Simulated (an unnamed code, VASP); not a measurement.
## Two plane-wave programs on CuB12

```
Cu B
1.0
     4.51091    0.00000    0.00000
     0.00000    4.51091    0.00000
     0.00000    0.00000    4.51091
Cu B
1 12
Direct
  0.50000 0.50000 0.50000
  0.34713 0.00000 0.00000
  0.65287 0.00000 0.00000
  0.00000 0.34713 0.00000
  0.00000 0.65287 0.00000
  0.00000 0.00000 0.34713
  0.00000 0.00000 0.65287
  0.15851 0.50000 0.50000
  0.84149 0.50000 0.50000
  0.50000 0.15851 0.50000
  0.50000 0.84149 0.50000
  0.50000 0.50000 0.15851
  0.50000 0.50000 0.84149
```

Alike in both runs: task relaxation of cell and atoms; functional PBE; k mesh 4 × 4 × 4; occupations gaussian, width 0.1 eV; no spin polarisation.

|  | VASP | unnamed code |
| --- | --- | --- |
| version | VASP 6.6.1 | unnamed code |
| potentials or method | VASP PAW PBE potentials, release 64 (Cu, B) | scalar-relativistic, plane waves, PAW |
| plane-wave cutoff (eV) | 600 | 420 |
| valence electrons in the cell | 47 | 55 |

|  | VASP | unnamed code | unnamed code less VASP |
| --- | --- | --- | --- |
| gap on the k mesh at the Fermi level, each at its own relaxed structure (eV) | none | none | - |
| relaxed volume (Å³/atom) | 9.53 | 9.54 | +0.009 |
| relaxed cell length with the largest relative difference (Å) | 4.985 | 4.986 | +0.0015 |
| energy change over the relaxation (meV/atom) | -1081 | -1083 | -1.5 |

A gap of «none» marks a metal or a gap that the smearing closes. The two sets of potentials don't hold the same shells in valence.

Caveats: the volume moved by over 15 %.

Cost of the runs:

|  | VASP | unnamed code |
| --- | --- | --- |
| wall time | not given | 31 s |
| run on | 1 core | 1 thread |
| processor | AMD EPYC 7R43 (Zen 3) | Arm Neoverse V2 |
| launch command | `mpirun -np 1 vasp_std > vasp.out` | `dft run input.yaml --threads 1 --pin off --max-ram 2048MiB --backend cpu --events-out ev --progress --plain --runs-dir out` |

Each time is that of a single run on a host shared with other jobs, which can slow it. The unnamed code's time covers its whole relaxation, of 10 steps. The unnamed code was a development build. These times show the scale of the cost.
